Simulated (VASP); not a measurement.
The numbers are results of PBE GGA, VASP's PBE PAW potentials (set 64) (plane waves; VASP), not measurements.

A VASP calculation is set up with these files.

File POSCAR:
```
RuAl
1
    3.0498000000     0.0000000000     0.0000000000
    0.0000000000     3.0498000000     0.0000000000
    0.0000000000     0.0000000000     3.0498000000
Al Ru
1 1
Direct
  0.5393468424   0.5163945177   0.5000000000
  0.0000000000   0.0000000000   0.0000000000
```

### KPOINTS
```
Automatic mesh
0
gamma
  9 9 9
0 0 0
```

INCAR:
```
# general
SYSTEM  = RuAl
PREC    = Accurate
ENCUT   = 400
LREAL   = F
LASPH   = T

# electronic loop
EDIFF   = 1E-6
NELM    = 100
ALGO    = Normal
LMAXMIX = 4

# smearing
ISMEAR  = 1
SIGMA   = 0.1

# functional
GGA     = PE

# ions
IBRION  = 2
NSW     = 40
ISIF    = 2
EDIFFG  = -0.01

# output
LWAVE   = F
LCHARG  = F
```

POTCAR, in this order: Al Ru_pv (PBE.64 set). Program: vasp_std.

The run wrote:

File OUTCAR:
```
 ion  position               nearest neighbor table
   1  0.539  0.516  0.500-   2 2.54   2 2.54   2 2.60   2 2.60   2 2.68   2 2.68   2 2.74   2 2.74
  LATTYP: Found a simple cubic cell.
 ALAT       =     3.0498000000
 Subroutine PRICEL returns:
 Original cell was already a primitive cell.
 Subroutine GETGRP returns: Found  2 space group operations
The static configuration has the point symmetry C_1h.
The dynamic configuration has the point symmetry C_1h.
 Subroutine INISYM returns: Found  2 space group operations
 Subroutine IBZKPT returns following result:
 Found    205 irreducible k-points:

 Following reciprocal coordinates:
            Coordinates               Weight
  0.000000  0.000000  0.000000      1.000000
  0.111111  0.000000  0.000000      2.000000
  0.000000  0.111111  0.000000      2.000000
  0.000000  0.000000  0.111111      2.000000
  0.222222  0.000000  0.000000      2.000000
  0.000000  0.222222  0.000000      2.000000
  0.000000  0.000000  0.222222      2.000000
  0.333333  0.000000  0.000000      2.000000
  0.000000  0.333333  0.000000      2.000000
  0.000000  0.000000  0.333333      2.000000
  0.444444  0.000000  0.000000      2.000000
  0.000000  0.444444  0.000000      2.000000
  0.000000  0.000000  0.444444      2.000000
  0.111111  0.111111  0.000000      2.000000
  0.000000  0.111111  0.111111      4.000000
  0.111111  0.000000  0.111111      4.000000
 -0.111111  0.111111  0.000000      2.000000
  0.222222  0.111111  0.000000      2.000000
  0.000000  0.222222  0.111111      4.000000
  0.111111  0.000000  0.222222      4.000000
 -0.111111  0.222222  0.000000      2.000000
 -0.222222  0.000000  0.111111      4.000000
  0.000000  0.111111  0.222222      4.000000
  0.222222 -0.111111  0.000000      2.000000
  0.111111  0.222222  0.000000      2.000000
...
```

**OSZICAR**
```
       N       E                     dE             d eps       ncg     rms          rms(c)
DAV:   1     0.833151694541E+02    0.83315E+02   -0.83219E+03  5408   0.106E+03
DAV:   2    -0.131547438732E+02   -0.96470E+02   -0.92660E+02  5476   0.296E+02
DAV:   3    -0.148247441277E+02   -0.16700E+01   -0.16306E+01  5836   0.398E+01
DAV:   4    -0.148426885890E+02   -0.17944E-01   -0.17940E-01  5840   0.408E+00
DAV:   5    -0.148431135329E+02   -0.42494E-03   -0.42493E-03  6100   0.531E-01    0.108E+01
DAV:   6    -0.142769402567E+02    0.56617E+00   -0.38034E+00  5188   0.219E+01    0.237E+00
DAV:   7    -0.141826374244E+02    0.94303E-01   -0.37608E-01  5188   0.704E+00    0.183E+00
DAV:   8    -0.141660459072E+02    0.16592E-01   -0.28261E-02  5520   0.184E+00    0.224E-01
DAV:   9    -0.141655970727E+02    0.44883E-03   -0.11985E-03  5548   0.366E-01    0.130E-01
DAV:  10    -0.141655807920E+02    0.16281E-04   -0.10242E-04  5700   0.112E-01    0.178E-02
DAV:  11    -0.141655791874E+02    0.16046E-05   -0.13122E-05  5616   0.468E-02    0.125E-02
DAV:  12    -0.141655790879E+02    0.99589E-07   -0.55178E-07  2980   0.982E-03
   1 F= -.14165579E+02 E0= -.14165350E+02  d E =-.141656E+02
       N       E                     dE             d eps       ncg     rms          rms(c)
DAV:   1    -0.141424579339E+02    0.23121E-01   -0.11647E+01  5376   0.699E+01    0.501E-01
DAV:   2    -0.142101203969E+02   -0.67662E-01   -0.69442E-01  4928   0.100E+01    0.259E-01
DAV:   3    -0.142098011171E+02    0.31928E-03   -0.51677E-03  6436   0.693E-01    0.159E-01
DAV:   4    -0.142095413427E+02    0.25977E-03   -0.86079E-04  5424   0.259E-01    0.447E-02
DAV:   5    -0.142095489107E+02   -0.75681E-05   -0.51147E-05  5764   0.750E-02    0.199E-02
DAV:   6    -0.142095516371E+02   -0.27264E-05   -0.37543E-06  5320   0.240E-02    0.109E-02
DAV:   7    -0.142095527246E+02   -0.10875E-05   -0.97520E-07  2724   0.129E-02    0.141E-03
DAV:   8    -0.142095527178E+02    0.68121E-08   -0.10563E-07  2552   0.527E-03
   2 F= -.14209553E+02 E0= -.14209253E+02  d E =-.439736E-01
       N       E                     dE             d eps       ncg     rms          rms(c)
DAV:   1    -0.141900149756E+02    0.19538E-01   -0.50792E+00  5472   0.462E+01    0.313E-01
DAV:   2    -0.142181818386E+02   -0.28167E-01   -0.28881E-01  4944   0.643E+00    0.159E-01
DAV:   3    -0.142180166418E+02    0.16520E-03   -0.19643E-03  6132   0.433E-01    0.966E-02
DAV:   4    -0.142179083755E+02    0.10827E-03   -0.37765E-04  5452   0.171E-01    0.208E-02
DAV:   5    -0.142179122968E+02   -0.39213E-05   -0.14762E-05  5656   0.382E-02    0.108E-02
DAV:   6    -0.142179132121E+02   -0.91534E-06   -0.11106E-06  2936   0.134E-02
   3 F= -.14217913E+02 E0= -.14217609E+02  d E =-.523341E-01
       N       E                     dE             d eps       ncg     rms          rms(c)
DAV:   1    -0.142178295015E+02    0.82795E-04   -0.12835E-02  5284   0.233E+00    0.160E-02
DAV:   2    -0.142179022649E+02   -0.72763E-04   -0.74435E-04  4956   0.332E-01    0.816E-03
DAV:   3    -0.142179018509E+02    0.41394E-06   -0.49395E-06  5992   0.220E-02
   4 F= -.14217902E+02 E0= -.14217597E+02  d E =-.523228E-01
       N       E                     dE             d eps       ncg     rms          rms(c)
DAV:   1    -0.142178834766E+02    0.18788E-04   -0.73648E-03  5272   0.176E+00    0.119E-02
DAV:   2    -0.142179250567E+02   -0.41580E-04   -0.42566E-04  4936   0.250E-01    0.597E-03
DAV:   3    -0.142179247935E+02    0.26317E-06   -0.27956E-06  5812   0.166E-02
   5 F= -.14217925E+02 E0= -.14217620E+02  d E =-.229426E-04
```

**OUTCAR**
```
------------------------ aborting loop because EDIFF is reached ----------------------------------------
  FORCE on cell =-STRESS in cart. coord.  units (eV):
  Direction    XX          YY          ZZ          XY          YZ          ZX
  --------------------------------------------------------------------------------------
  Total       -1.5911815     -1.5914205     -1.5910773      0.0000066      0.0000000      0.0000000
  in kB      -89.8703091    -89.8838051    -89.8644193      0.0003712      0.0000000      0.0000000
  external PRESSURE =     -89.8728445 kB  Pullay stress =       0.0000000 kB
  volume of cell :       28.37
      direct lattice vectors                 reciprocal lattice vectors
     3.049800000  0.000000000  0.000000000     0.327890353  0.000000000  0.000000000
     0.000000000  3.049800000  0.000000000     0.000000000  0.327890353  0.000000000
     0.000000000  0.000000000  3.049800000     0.000000000  0.000000000  0.327890353
 POSITION                                       TOTAL-FORCE (eV/Angst)
 -----------------------------------------------------------------------------------
      1.58472      1.54949      1.52490         0.002106      0.005323      0.000000
      0.06018      0.02541      0.00000        -0.002106     -0.005323      0.000000
 -----------------------------------------------------------------------------------
    total drift:                                0.000602      0.000488     -0.000000
  FREE ENERGIE OF THE ION-ELECTRON SYSTEM (eV)
  ---------------------------------------------------
  free  energy   TOTEN  =       -14.2179247935 eV

  energy  without entropy=      -14.2170113254  energy(sigma->0) =      -14.21762030

 reached required accuracy - stopping structural energy minimisation
```
(Selected blocks of OUTCAR.)

File CONTCAR:
```
RuAl
   1.00000000000000
     3.0497999999999998    0.0000000000000000    0.0000000000000000
     0.0000000000000000    3.0497999999999998    0.0000000000000000
     0.0000000000000000    0.0000000000000000    3.0497999999999998
  Al              Ru
     1     1
Direct
     0.5196136019118944    0.5080613239548784    0.5000000000000000
     0.0197332404881061    0.0083331937451220    0.0000000000000000
```

The compound is RuAl in the CsCl type structure. In the starting cell atoms are displaced from their ideal sites. This run relaxes the ions in a fixed cell. Symmetry was kept, so distortions that lower it aren't found. The electron count is odd and the run is not spin-polarised, which forces a metal.
